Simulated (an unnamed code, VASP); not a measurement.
# CdF2: VASP beside the unnamed code, part 2 of 2

One calculation is typed for both programs; each brings its own data sets. How far apart do they land? Of the first pair: The structure shown is the end of the unnamed-code relaxation below.

VASP 6.6.1 and the unnamed code.

So far. Step 3 (VASP: single point, PBE, relaxed cell, pair 1): The run ends at a pressure of 0.10 GPa, with forces up to 0.066 eV/Å.

**5. The unnamed code: relaxation, PBE**

Level of this step: the unnamed code beside VASP: Kohn-Sham DFT, plane waves, PBE (unnamed code).

The two programs are compared at the cell with which this relaxation starts, whose forces are those of its first step.

The structure compared here is the start of the unnamed-code relaxation; VASP solves that cell, so the two are compared at the walk's first step.

The input, input.yaml:

```yaml
crystal:
  lattice:
    - [3.35, 0.0, 0.0]
    - [-1.675, 2.90119, 0.0]
    - [0.0, 0.0, 20.0]
  atoms:
    - { symbol: Cd, position: [0.0, 0.0, 0.5] }
    - { symbol: F, position: [0.333333, 0.666667, 0.5475] }
    - { symbol: F, position: [0.666667, 0.333333, 0.4525] }
  periodic: [true, true, false]
kpoints:
  mp_grid: { grid: [9, 9, 1] }
hamiltonian:
  xc: pbe
  pseudopotentials: { kind: paw, paw: { folder: soft_1 } }
scf:
  occupations: { method: gaussian, width: 0.1 }
output:
  forces: true
  stress: true
  eigenvalues: true
relax:
  adjacent_minimum: "off"
  f_tol: 0.05
  max_steps: 80
  cell: { stress_2d_tol: 0.02 }
```

The run is started by

```console
> dft run input.yaml --threads 4 --pin off --max-ram 16384MiB --backend cpu --events-out ev --progress --plain --runs-dir out
```

Numbers of over 12 decimals in the logs are rounded to 6 here.

Log:

```text
[...]
° read free of the cell's end (the report's vacuum.weakly_bound_levels)
--- Relaxed structure (6 steps of the walk, 6 accepted, 2 SCFs on fresh bases) ---
[...]
cell:  # Å, volume = 301.7457 Å³
    - [3.553045, 0, 0]
    - [-1.776522, 3.077027, 0]
    - [0, 0, 27.6]
  atoms:
    - { symbol: Cd, position: [0, 0, 0.362319] }
    - { symbol: F, position: [0.333333, 0.666667, 0.398355] }
    - { symbol: F, position: [0.666667, 0.333333, 0.326283] }
[key lines of the parts left out:]
SCF converged after 7 iterations
Free energy (F): -9872.034885 eV
Fermi energy:    -6.857424 eV
P = ½ c Tr σ = 0.0129 N/m
```

Wall time 8.9 s (4 threads of Arm Neoverse V2, shared host); peak memory 0.56 GiB.

**6. VASP: single point, PBE, start cell, pair 2**

The same cell, functional, mesh and smearing now go to VASP, with its own data sets.

The input, INCAR:

```
SYSTEM = CdF2
PREC = Accurate
ENCUT = 520
EDIFF = 1E-06
NELM = 120
ISMEAR = 0
SIGMA = 0.1
LREAL = .FALSE.
ALGO = Normal
GGA = PE
NBANDS = 19
LORBIT = 11
LWAVE = .FALSE.
LCHARG = .FALSE.
ISIF = 2
LDIPOL = .TRUE.
IDIPOL = 3
DIPOL = 0.5 0.5 0.362
LVHAR = .TRUE.
LASPH = .TRUE.
GGA_COMPAT = .FALSE.
EFERMI = MIDGAP
NELMDL = -8
KPAR = 2
```

The input, POSCAR:

```
CdF2
1.0
    3.3500030000      0.0000000000      0.0000000000
   -1.6750010000      2.9011880000      0.0000000000
    0.0000000000      0.0000000000     27.6000000000
Cd F
1 2
Direct
    0.0000000000      0.0000000000      0.3623188406
    0.3333331764      0.6666665518      0.3967391304
    0.6666665251      0.3333334482      0.3278985507
```

The input, KPOINTS:

```
Automatic mesh
0
Gamma
9 9 1
0 0 0
```

Potentials, in the order of the species: Cd and F (PBE family, release 64).

The run is started by

```console
> mpirun -np 2 vasp_std
```

Log:

```text
[... set-up lines as in an earlier step ...]
 entering main loop
       N       E                     dE             d eps       ncg     rms          rms(c)
DAV:   1     0.247457609313E+03    0.24746E+03   -0.10357E+04   480   0.102E+03
DAV:   2     0.155138384876E+02   -0.23194E+03   -0.22321E+03   654   0.268E+02
DAV:   3    -0.115678885569E+02   -0.27082E+02   -0.27035E+02   523   0.108E+02
DAV:   4    -0.119355202380E+02   -0.36763E+00   -0.36746E+00   528   0.144E+01
[...]
DAV:  20    -0.102337784352E+02   -0.53857E-05   -0.39388E-07   436   0.501E-03    0.153E-03
DAV:  21    -0.102337798868E+02   -0.14516E-05   -0.13732E-07   453   0.408E-03    0.119E-04
DAV:  22    -0.102337805405E+02   -0.65367E-06   -0.17736E-08   439   0.853E-04
   1 F= -.10233781E+02 E0= -.10233781E+02  d E =0.000000E+00
```

Hardware: 2 MPI ranks of Intel Xeon Platinum 8375C at 2.90GHz (Ice Lake), shared host.

OUTCAR, selected parts (step 6):

```text
  Total        6.4550847      6.4550860      2.7962166      0.0000011      0.0000000      0.0000000
  in kB       38.5551483     38.5551563     16.7013372      0.0000066      0.0000000      0.0000000
  external PRESSURE =      31.2705473 kB  Pullay stress =       0.0000000 kB

 POSITION                                       TOTAL-FORCE (eV/Angst)
 -----------------------------------------------------------------------------------
      0.00000      0.00000     10.00000         0.000000      0.000000      0.000000
      0.00000      1.93413     10.95000         0.000000     -0.000000      1.517661
      1.67500      0.96706      9.05000        -0.000000      0.000000     -1.517661
 -----------------------------------------------------------------------------------
    total drift:                                0.001786      0.000000     -0.000298

  FREE ENERGIE OF THE ION-ELECTRON SYSTEM (eV)
  ---------------------------------------------------
  free  energy   TOTEN  =       -10.2337805405 eV

  energy  without entropy=      -10.2337805405  energy(sigma->0) =      -10.23378054

[... 1 part as in an earlier step ...]

[... 2 further parts left out ...]
[key lines of the parts left out:]
E-fermi :  -5.1461
```

The run ends at a pressure of 3.13 GPa, with forces up to 1.5 eV/Å.

**7. Side by side**

What differs besides the data sets and the points named for the pairs above, as far as they apply: the data sets hold 34 valence electrons in the unnamed code (on its PAW soft_1 files) and 26 in VASP; the unnamed code takes its cutoff from its data sets, VASP runs at 520 eV. Total energies have different zeros and are not compared.

Forces (eV/Å; atoms numbered as in POSCAR):

| atom | unnamed code x, y, z | VASP x, y, z |
| --- | --- | --- |
| Cd1 | 0.000, 0.000, 0.000 | 0.000, 0.000, 0.000 |
| F2 | 0.000, 0.000, 1.389 | 0.000, 0.000, 1.518 |
| F3 | 0.000, 0.000, -1.389 | 0.000, 0.000, -1.518 |

The forces differ by 61 meV/Å r.m.s., which is 8.5 % of the r.m.s. force of 0.715 eV/Å (both taken over all components). Where the cell holds vacuum, a pressure given here is an average over it and none of the material.

**8. The unnamed code: relaxation, PBE**

This run makes the geometry at which the two programs are then compared.

The structure compared here is the end of the unnamed-code relaxation.

This is the run of step 5 again, met here at its other cell.

**9. VASP: single point, PBE, relaxed cell, pair 3**

The same cell, functional, mesh and smearing now go to VASP, with its own data sets.

INCAR is that of step 6.

The input, POSCAR:

```
CdF2
1.0
    3.5530449904      0.0000000000      0.0000000000
   -1.7765224952      3.0770272225      0.0000000000
    0.0000000000      0.0000000000     27.6000000000
Cd F
1 2
Direct
    0.0000000000      0.0000000000      0.3623188406
    0.3333333333      0.6666666667      0.3983546840
    0.6666666667      0.3333333333      0.3262829971
```

KPOINTS is that of step 6.

The run is started by

```console
> mpirun -np 2 vasp_std
```

Log:

```text
[... set-up lines as in an earlier step ...]
 entering main loop
       N       E                     dE             d eps       ncg     rms          rms(c)
DAV:   1     0.226024512599E+03    0.22602E+03   -0.10305E+04   536   0.101E+03
DAV:   2     0.107620119387E+02   -0.21526E+03   -0.20863E+03   668   0.256E+02
[... 20 cycles as in an earlier step ...]
   1 F= -.10676071E+02 E0= -.10676071E+02  d E =-.111373-162
```

OUTCAR, selected parts (step 9):

```text
[... 6 parts as in an earlier step ...]

[... 1 further part left out ...]
[key lines of the parts left out:]
E-fermi :  -5.9162
```

The run ends at a pressure of 0.10 GPa, with forces up to 0.066 eV/Å.

**10. Comparison**

What differs besides the data sets and the points named for the pairs above, as far as they apply: the data sets hold 34 valence electrons in the unnamed code (on its PAW soft_1 files) and 26 in VASP. Total energies have different zeros and are not compared.

Both answers:

| quantity | unnamed code | VASP | difference |
| --- | --- | --- | --- |
| gap on the k mesh (eV) | 3.869 | 3.842 | +0.027 |

Forces (eV/Å; atoms numbered as in POSCAR):

| atom | unnamed code x, y, z | VASP x, y, z |
| --- | --- | --- |
| Cd1 | 0.000, 0.000, 0.000 | 0.000, 0.000, 0.000 |
| F2 | 0.000, 0.000, 0.000 | 0.000, 0.000, 0.066 |
| F3 | 0.000, 0.000, 0.000 | 0.000, 0.000, -0.066 |

The forces differ by 31 meV/Å r.m.s., where the r.m.s. force is 0.000 eV/Å in the unnamed code and 0.031 eV/Å in VASP: the atoms lie near their places of rest in the unnamed code, so a percentage would say little (all taken over all components). A gap on the mesh is an upper bound, since the band edges may lie between its points. Where the cell holds vacuum, a pressure given here is an average over it and none of the material.

**11. Summary of results**

```json
{
 "r.m.s. force difference (single point, PBE, relaxed cell, pair 1)": "31 meV/Å",
 "r.m.s. force difference (single point, PBE, start cell, pair 2)": "8.5 % of the r.m.s. force",
 "r.m.s. force difference (single point, PBE, relaxed cell, pair 3)": "31 meV/Å"
}
```

**Reading.** The r.m.s. force difference is 8.5 % of the r.m.s. force (single point, PBE, start cell, pair 2), beyond the 3 % picked in this series as the mark of a large difference. The data sets hold unlike numbers of valence electrons (34 in the unnamed code and 26 in VASP), so part of the differences may come from the potentials. What causes the difference of the single point, PBE, relaxed cell, pair 1 pair stays open here. What causes the difference of the single point, PBE, start cell, pair 2 pair stays open here. What causes the difference of the single point, PBE, relaxed cell, pair 3 pair stays open here. Pairs 1 and 3 hold one cell, so they aren't independent. Such differences can come from data sets, numerical settings and the points named under the comparisons, not from the functional's error against experiment.

[Lines on the potential files, build, host, timing and source positions are cut from VASP's logs without a mark.]

[Logs are printed without paths, hosts, clocks, repeated set-up lines and the standing remarks that a program may print on its own settings, such as how far it seeks lower states.]

[Hosts, paths, dates, database ids (printed as entryN), source tags and the programs' standing remarks are cut or masked in the printed files.]

[VASP runs that did not converge can be left out without a line of their own.]
